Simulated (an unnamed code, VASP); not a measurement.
**GaAs: VASP beside the unnamed code**

One calculation is typed for both programs; each brings its own data sets. How far apart do they land? The cell is generated by rule, not measured, and may not be a known phase. Of the first pair: The structure shown is the start of the unnamed-code relaxation below; VASP solves that cell, so the two are compared at the walk's first step.

Program: the unnamed code. Level of theory: plane waves, with VASP 6.6.1 beside it; r2SCAN. Results are calculated unless marked as measured.

## 1. The structure

It takes space group R3m (No. 160, trigonal). Conventional cell: a = 4.214 Å, b = 4.214 Å, c = 9.705 Å, α = 90.00°, β = 90.00°, γ = 120.00°. Ga has 4 As at 2.43 to 2.56 Å nearest. Nearest to As lie 4 Ga at 2.43 to 2.56 Å. Farther neighbours are not listed.

As a file:

```cif
data_structure
_symmetry_space_group_name_H-M 'R3m:H'
_symmetry_Int_Tables_number 160
_cell_length_a 4.2140
_cell_length_b 4.2140
_cell_length_c 9.7053
_cell_angle_alpha 90.000
_cell_angle_beta 90.000
_cell_angle_gamma 120.000
_cell_volume 149.25
loop_
_atom_site_label
_atom_site_type_symbol
_atom_site_symmetry_multiplicity
_atom_site_Wyckoff_symbol
_atom_site_fract_x
_atom_site_fract_y
_atom_site_fract_z
_atom_site_occupancy
Ga1 Ga 3 a 0.00000 0.00000 0.00000 1
As1 As 3 a 0.33333 0.66667 0.91667 1
```

## 2. The unnamed code: relaxation, r2SCAN

The unnamed code runs on its default PAW (the set named soft_2) files.

The two programs are compared at the cell with which this relaxation starts, whose forces are those of its first step.

input.yaml

```yaml
crystal:
  lattice:
    - [4.214, 0.0, 0.0]
    - [-2.107, 3.6494310515, 0.0]
    - [0.0, 0.0, 9.7052918007]
  atoms:
    - { symbol: Ga, position: [0.0, 0.0, 0.0] }
    - { symbol: As, position: [0.0, 0.0, 0.25] }
    - { symbol: Ga, position: [0.3333333333, 0.6666666667, 0.3333333333] }
    - { symbol: As, position: [0.3333333333, 0.6666666667, 0.5833333333] }
    - { symbol: Ga, position: [0.6666666667, 0.3333333333, 0.6666666667] }
    - { symbol: As, position: [0.6666666667, 0.3333333333, 0.9166666667] }
kpoints:
  mp_grid: { grid: [6, 6, 4] }
scf:
  occupations: { method: fixed }
  max_iter: 120
hamiltonian:
  xc: r2scan
output: {}
relax:
  f_tol: 0.01
  max_steps: 40
  cell: { fix: [a, b, angles] }
```

Run with:

```bash
$ dft run input.yaml --threads 4 --pin off --max-ram 10240MiB --backend cpu --events-out ev --progress --plain --runs-dir out
```

Numbers of over 12 decimals in the logs are rounded to 6 here.

The program printed:

```text
Engine: dft, x86_64-unknown-linux-gnu
Pseudopotentials: kind: paw
Pseudopotential: Ga, paw, valence charge 13, recommended cutoff 500 eV (meta_gga), Ga.paw
Pseudopotential: As, paw, valence charge 15, recommended cutoff 500 eV (meta_gga), As.paw
Functional definition: r2SCAN
  parameter k0 = 0.174
  parameter k1 = 0.065
  parameter a1 = 4.9479
  exchange = r2scan_x(k0 = k0, k1 = k1, a1 = a1)
  correlation = r2scan_c
Crystal: 6 atoms, lattice volume = 149.255 Å³
Basis set: ecut = 500 eV, 3833 PW (Γ), exchange–correlation on 128×128×288 points (64 copies of the dense FFT grid, shifted against one another)
Bands: 51, of which v1, the nominal top of the filled ones, is band 42 counted from 1 (41 counted from 0)
Symmetry: 18 space group operations
Space group: R3m (ITA 160), of the structure as read, at distance tolerance 5.3e-5 Å
k-points: 24 of 144 (time reversal used)
Non-local potential: Ga, projectors of the file, l = 0: 2, l = 1: 2, l = 2: 3, l = 3: 1
Non-local potential: As, projectors of the file, l = 0: 2, l = 1: 2, l = 2: 3, l = 3: 1
PAW form: soft (Blöchl's): semilocal exchange-correlation on the pseudo side does not see the compensation charge
PAW frozen core: Ga, regenerated for the run's functional (the file was generated under x = pbe(κ = 0.804, μ = 0.219515), c = pbe(β = 0.066725))
PAW frozen core: As, regenerated for the run's functional (the file was generated under x = pbe(κ = 0.804, μ = 0.219515), c = pbe(β = 0.066725))
PAW one-centre angular grid: Ga, 590 points (default); XC on 160 Gauss nodes
PAW one-centre angular grid: As, 590 points (default); XC on 160 Gauss nodes
Initial density: superposition of atomic densities (neutral atoms: chi_scale 0, normalization atom), corrected by the library's trained network
Initial wavefunctions: pseudopotential atomic-orbital guess
Functional: x = r2scan, c = r2scan; τ floored in thin density (d = 2e-4 eV/Å³)
SCF iter   1: F=—  HF=-25966.862906 eV  |F-HF|=—  |Δ(HF+E_count)|=         —  Δρ=7.82e-3  dr2=3.36e-2  dr2_τ=9.38e-3  ethr=1.77e-3  ⟨swp⟩=4.8  Hψ=3731  notcnv=0  defer=146
preconditioner: auto → Resta (q_TF=auto, 2.479 Å⁻¹)  ε∞=3.2  [insulator: Δε(μ)=0.313 eV  Ē_g=15.090 eV  n_scr=36 (ndim 8)  ℏωp=22.3 eV  f_vac=0.114  ε∞_Penn≈3.2]
SCF iter   2: F=—  HF=-25966.877017 eV  |F-HF|=—  |Δ(HF+E_count)|=   1.41e-2  Δρ=2.06e-3  dr2=4.57e-3  dr2_τ=1.11e-4  ethr=4.00e-5  ⟨swp⟩=3.0  Hψ=2524  notcnv=0  defer=160
SCF iter   3: F=—  HF=-25966.876672 eV  |F-HF|=—  |Δ(HF+E_count)|=   3.45e-4  Δρ=1.74e-3  dr2=2.25e-3  dr2_τ=1.28e-5  ethr=5.44e-6  ⟨swp⟩=2.0  Hψ=1840  notcnv=0  defer=112
automatic band count: iteration 3 solves 49 bands in place of 51: the levels show a gap, and the empty bands left out lie too high to hold charge; the band table lists the bands solved (type scf.n_extra_bands for more)
SCF iter   4: F=—  HF=-25966.877042 eV  |F-HF|=—  |Δ(HF+E_count)|=   3.70e-4  Δρ=3.78e-4  dr2=1.88e-4  dr2_τ=2.15e-6  ethr=2.68e-6  ⟨swp⟩=3.0  Hψ=2200  notcnv=0  defer=112
SCF iter   5: F=—  HF=-25966.876996 eV  |F-HF|=—  |Δ(HF+E_count)|=   4.62e-5  Δρ=1.03e-4  dr2=1.84e-5  dr2_τ=2.76e-7  ethr=2.24e-7  ⟨swp⟩=2.0  Hψ=2144  notcnv=0  defer=53
SCF iter   6: F=—  HF=-25966.877045 eV  |F-HF|=—  |Δ(HF+E_count)|=   4.91e-5  Δρ=3.45e-5  dr2=3.54e-6  dr2_τ=3.66e-8  ethr=2.19e-8  ⟨swp⟩=2.0  Hψ=1780  notcnv=0  defer=40
SCF iter   7: F=—  HF=-25966.877045 eV  |F-HF|=—  |Δ(HF+E_count)|=   7.96e-7  Δρ=9.52e-6  dr2=2.42e-7  dr2_τ=1.52e-9  ethr=4.22e-9  ⟨swp⟩=2.0  Hψ=1424  notcnv=0  defer=40
SCF iter   8: F=-25966.877045 eV  HF=-25966.877045 eV  |F-HF|=7.86e-10  |Δ(HF+E_count)|=   1.63e-9  Δρ=1.33e-6  dr2=4.26e-9  dr2_τ=3.01e-11  ethr=1.19e-10  ⟨swp⟩=4.0  Hψ=4245  notcnv=0
SCF 1 converged in 8 iterations: F = -25966.877045 eV  dr2 = 4.26e-9
  greatest PAW one-centre occupation: 0.999 electrons in one spin orbital (limit 2), on the As atom at site 5 (counted from 0), in its partial waves of l = 2
relax step   1: F+E_penalty+E_count = -25966.87704538 eV  Δ(F+E_penalty+E_count) = +0.000e0 eV  max|allowed force component| = 4.104e-1 eV/Å  Δτ_max = 0.0000 Å  P = -4.849 GPa  Ω = 149.255 Å³  fix = [a, b, alpha, beta, gamma]  reactions: a -7.370, b -7.370 GPa  (8 SCF iters, dr2 threshold 1.00e-7 eV, accepted)
[...]
relax step   2: F+E_penalty+E_count = -25966.90114561 eV  Δ(F+E_penalty+E_count) = -2.410e-2 eV  max|allowed force component| = 4.942e-2 eV/Å  Δτ_max = 0.0371 Å  P = -3.968 GPa  Ω = 146.060 Å³  energy of the carried Pulay correction = +7.137e-4 eV  fix = [a, b, alpha, beta, gamma]  reactions: a -6.634, b -6.634 GPa  (7 SCF iters, dr2 threshold 6.00e-7 eV, accepted)
[...]
relax step   3: F+E_penalty+E_count = -25966.90959736 eV  Δ(F+E_penalty+E_count) = -8.452e-3 eV  max|allowed force component| = 1.589e-2 eV/Å  Δτ_max = 0.0097 Å  P = -4.502 GPa  Ω = 147.610 Å³  energy of the carried Pulay correction = +3.654e-4 eV  fix = [a, b, alpha, beta, gamma]  reactions: a -6.881, b -6.881 GPa  (6 SCF iters, dr2 threshold 6.00e-7 eV, accepted)
[...]
relax step   4: F+E_penalty+E_count = -25966.90973294 eV  Δ(F+E_penalty+E_count) = -1.356e-4 eV  max|allowed force component| = 5.685e-3 eV/Å  Δτ_max = 0.0002 Å  P = -4.585 GPa  Ω = 147.826 Å³  energy of the carried Pulay correction = +3.172e-4 eV  fix = [a, b, alpha, beta, gamma]  reactions: a -6.895, b -6.895 GPa  (5 SCF iters, dr2 threshold 1.64e-7 eV, accepted)
[...]
relax step   5: F+E_penalty+E_count = -25966.90941590 eV  Δ(F+E_penalty+E_count) = +3.170e-4 eV  max|allowed force component| = 5.688e-3 eV/Å  Δτ_max = 0.0000 Å  P = -4.586 GPa  Ω = 147.826 Å³  fix = [a, b, alpha, beta, gamma]  reactions: a -6.896, b -6.896 GPa  stress off target by 3.35e-2 GPa on what of the cell is left free  SCF on the basis re-selected at this cell (its energy is not comparable with the rows above)  (6 SCF iters)
basis re-selected at this cell: Δ(F+E_penalty+E_count) = +3.170e-4 eV, ΔP = -0.002 GPa vs the last step (what re-selecting the basis moved, of the pressure what is left beyond the Pulay correction that the steps carried, after the strain that the cell walked since its last selection, with what the two solves' SCF thresholds leave and, on support functions, any second-order correction that the steps lacked; it is no m [...]
SCF converged after 6 iterations
Free energy (F): -25966.909416 eV
Harris-Foulkes:  -25966.909416 eV  (|F-HF|=7.28e-12)
Internal energy: -25966.909416 eV  (E = F + TS)
E sigma→0 (E₀):  -25966.909416 eV
Fermi energy:    6.840467 eV
--- Per-component energies (eV) ---
  E_band       = -1075.145878
  E_kinetic    = 648.935577
  E_local      = -12132.354845  (includes V_loc(G=0)·N_el)
  E_nonlocal   = -728.544323
  E_hartree    = 6079.805775
  E_xc         = -406.076327
  E_vxc        = -426.582150  (∫ρ·V_xc dr)
  E_paw        = -11556.865898  (= ΣΔE_a)
  E_vpaw       = -618.661568  (= ΣTr[D̂ρ^β])
  E_aug_tail   = -0.000133  (compensation charges beyond the density's cutoff)
  E_vtau       = 22.449986  (kinetic-family band-sum trace: ∫τ·v_τ [+ j·A + Jᵃ·Aᵃ] dr)
  E_ewald      = -7865.477809
  E_core_change = -6.331433  (= ΣΔE_core)
  E_smearing   = -0.000000  (= −TS)
  E_closure    = 0.000000  (closes the sum)
  Σ components = -25966.909416   (vs F -25966.909416, Δ=0.00e0)
--- Forces (eV/Å), atoms counted from 1 ---
  atom   1  Ga     0.00000000    -0.00000000    -0.00568849
  atom   2  As     0.00000000     0.00000000     0.00568736
  atom   3  Ga    -0.00000000    -0.00000000    -0.00568849
  atom   4  As    -0.00000000     0.00000000     0.00568736
  atom   5  Ga     0.00000000    -0.00000000    -0.00568849
  atom   6  As     0.00000000     0.00000000     0.00568736
  max |Σ_I F_I| component: 3.38e-6 eV/Å
--- Stress (GPa, compression-positive) ---
       -6.896071       0.000000      -0.000000
       -0.000000      -6.896071      -0.000000
       -0.000000      -0.000000       0.033473
  P = ⅓ Tr σ = -4.5862 GPa (-45.862 kbar)
--- Relaxed structure (4 steps of the walk, 4 accepted, 1 SCFs on fresh bases) ---
  F+E_penalty+E_count = -25966.90941590 eV   max|allowed force component| = 5.688e-3 eV/Å   (the final SCF, on the basis selected at the relaxed cell)
  cell:  # Å, volume = 147.8261 Å³
    - [4.214000, 0, 0]
    - [-2.107000, 3.649431, 0]
    - [0, 0, 9.612394]
  atoms:
    - { symbol: Ga, position: [0, 0, -0.00280828] }
    - { symbol: As, position: [0, 0, 0.252808] }
    - { symbol: Ga, position: [0.333333, 0.666667, 0.330525] }
    - { symbol: As, position: [0.333333, 0.666667, 0.586142] }
    - { symbol: Ga, position: [0.666667, 0.333333, 0.663858] }
    - { symbol: As, position: [0.666667, 0.333333, 0.919475] }
```

Run time: 17 s. Hardware: 4 threads of AMD EPYC 9R14 (Zen 4), shared host; peak memory 0.93 GiB.

## 3. VASP: single point, r2SCAN, start cell, pair 1

The same cell, functional and mesh now go to VASP, with its own data sets.

Lines of VASP's logs that name or quote its potential files are left out.

INCAR

```
SYSTEM = GaAs
PREC = Accurate
ENCUT = 440
EDIFF = 1E-06
NELM = 120
ISMEAR = 0
SIGMA = 0.01
LREAL = .FALSE.
ALGO = Normal
METAGGA = R2SCAN
LASPH = .TRUE.
NBANDS = 33
LORBIT = 11
LWAVE = .FALSE.
LCHARG = .FALSE.
ISIF = 2
GGA_COMPAT = .FALSE.
EFERMI = MIDGAP
LMIXTAU = .TRUE.
KPAR = 2
```

POSCAR

```
GaAs
1.0
    4.2140000000      0.0000000000      0.0000000000
   -2.1070000000      3.6494310000      0.0000000000
    0.0000000000      0.0000000000      9.7052920000
Ga As
3 3
Direct
    0.0000000000      0.0000000000      0.0000000000
    0.3333333333      0.6666666667      0.3333332990
    0.6666666667      0.3333333333      0.6666667010
    0.0000000000      0.0000000000      0.2500000000
    0.3333333333      0.6666666667      0.5833332990
    0.6666666667      0.3333333333      0.9166665980
```

KPOINTS

```
Automatic mesh
0
Gamma
6 6 4
0 0 0
```

PAW data sets: Ga_d and As (PBE family, release 64).

Run with:

```bash
$ mpirun -np 2 vasp_std
```

The program printed:

```text
[banner, memory and clock lines left out]
running    2 mpi-ranks, on    1 nodes
 distrk:  each k-point on    1 cores,    2 groups
 distr:  one band on    1 cores,    1 groups

 POSCAR found type information on POSCAR GaAs
 POSCAR found :  2 types and       6 ions
|                                                                             |
|               ----> ADVICE to this user running VASP <----                  |
|                                                                             |
|     You enforced a specific xc type in the INCAR file but a different       |
|     [... a line on the potential file left out ...]
|     I HOPE YOU KNOW WHAT YOU ARE DOING!                                     |
|                                                                             |

 LDA part: xc-table for (None), standard interpolation
 POSCAR, INCAR and KPOINTS ok, starting setup
 FFT: planning ... GRIDC
 FFT: planning ... GRID_SOFT
 FFT: planning ... GRID
 WAVECAR not read
 entering main loop
       N       E                     dE             d eps       ncg     rms          rms(c)
DAV:   1     0.329169768715E+03    0.32917E+03   -0.24191E+04  1616   0.207E+03
DAV:   2    -0.323402014887E+02   -0.36151E+03   -0.35383E+03  1665   0.490E+02
DAV:   3    -0.849178391743E+02   -0.52578E+02   -0.51709E+02  1909   0.147E+02
DAV:   4    -0.870907330461E+02   -0.21729E+01   -0.21660E+01  1886   0.316E+01
DAV:   5    -0.871463880096E+02   -0.55655E-01   -0.55615E-01  2008   0.470E+00    0.505E+00
DAV:   6    -0.846912652016E+02    0.24551E+01   -0.16301E+00  2198   0.166E+01    0.291E+00
DAV:   7    -0.796707912696E+02    0.50205E+01   -0.95700E-01  1616   0.548E+00    0.139E+00
DAV:   8    -0.808643413479E+02   -0.11936E+01   -0.11370E+00  1687   0.536E+00    0.615E-01
DAV:   9    -0.807488470126E+02    0.11549E+00   -0.99116E-02  1766   0.258E+00    0.415E-01
DAV:  10    -0.807298189696E+02    0.19028E-01   -0.41620E-02  1662   0.137E+00    0.278E-01
DAV:  11    -0.807458740520E+02   -0.16055E-01   -0.14666E-01  1606   0.255E+00    0.998E-02
DAV:  12    -0.807674709916E+02   -0.21597E-01   -0.12275E-02  1871   0.840E-01    0.129E-01
DAV:  13    -0.807025542461E+02    0.64917E-01   -0.21475E-02  1659   0.803E-01    0.203E-01
DAV:  14    -0.807685977386E+02   -0.66043E-01   -0.61167E-02  1622   0.157E+00    0.538E-02
DAV:  15    -0.807708549965E+02   -0.22573E-02   -0.45239E-03  2113   0.337E-01    0.105E-01
DAV:  16    -0.807730909691E+02   -0.22360E-02   -0.20649E-03  1601   0.307E-01    0.915E-02
DAV:  17    -0.807732707221E+02   -0.17975E-03   -0.86485E-05  1989   0.649E-02    0.748E-02
DAV:  18    -0.807733813346E+02   -0.11061E-03   -0.57340E-05  1635   0.461E-02    0.411E-02
DAV:  19    -0.807734153570E+02   -0.34022E-04   -0.13457E-05  1674   0.258E-02    0.210E-02
DAV:  20    -0.807734334160E+02   -0.18059E-04   -0.25824E-05  1694   0.346E-02    0.113E-02
DAV:  21    -0.807734776791E+02   -0.44263E-04   -0.34905E-05  1644   0.311E-02    0.292E-03
DAV:  22    -0.807734746887E+02    0.29904E-05   -0.34565E-06  1816   0.940E-03    0.232E-03
DAV:  23    -0.807734780055E+02   -0.33168E-05   -0.85671E-07   951   0.516E-03    0.218E-03
DAV:  24    -0.807734770623E+02    0.94316E-06   -0.23356E-07   847   0.354E-03
   1 F= -.80773477E+02 E0= -.80773477E+02  d E =-.111383-118
```

(Continued in part 2 of 2.)

[Lines on the potential files, build, host, timing and source positions are cut from VASP's logs without a mark.]

[Logs are printed without paths, hosts, clocks, repeated set-up lines and the standing remarks that a program may print on its own settings, such as how far it seeks lower states.]

[Hosts, paths, dates, database ids (printed as entryN), source tags and the programs' standing remarks are cut or masked in the printed files.]

[VASP runs that did not converge can be left out without a line of their own.]
